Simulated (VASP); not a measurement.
A convergence study with VASP on CsBr (CsCl type): one setting is varied, all else stays as given below, so the limit is that of these other settings. The cell's lengths are 1 % over those of the tabulated start and one atom is moved, so it is off equilibrium.

```yaml
crystal:
  lattice:
    - [4.33290, 0.00000, 0.00000]
    - [0.00000, 4.33290, 0.00000]
    - [0.00000, 0.00000, 4.33290]
  atoms:
    - { symbol: Cs, position: [0.00000, 0.00000, 0.00000] }
    - { symbol: Br, position: [0.51399, 0.50000, 0.50000] }
```

Level of theory: PBE GGA, VASP's PBE PAW potentials (set 64) (plane waves; VASP 6.6.1). The tightest run used: 1000 eV cut-off, 7×7×7 Γ-centred mesh, Gaussian smearing of 0.050 eV, potentials Cs_sv Br.

Gaps are read on the run's mesh, which can miss a band edge.

```tsv
setting	E (eV/atom)	pressure (GPa)	largest force (eV/Å)	gap on the mesh (eV)	plane waves
ENCUT = 150	-3.0031	-6.10	0.040	4.361	348
ENCUT = 200	-3.0038	-0.52	0.046	4.388	528
ENCUT = 250	-3.0085	0.46	0.045	4.399	742
```

**Question.** These are the cheaper rows. Estimate the results at ENCUT = 1000, and how far the last row shown lies from them.

**Answer.** 
```
quantity              tightest run  last row shown is off by
--------------------  ------------  ------------------------
E (eV/atom)                -3.0083                   -0.0002
pressure (GPa)                0.59                     -0.13
largest force (eV/Å)         0.045                     0.000
gap on the mesh (eV)         4.401                    -0.002
```

Left out are rungs that failed or repeat a setting and relaxations that didn't move; long series are thinned to 24 rows.

The compound is CsBr in the CsCl type structure. The cell was not relaxed at this level, it is distorted from the ideal structure.
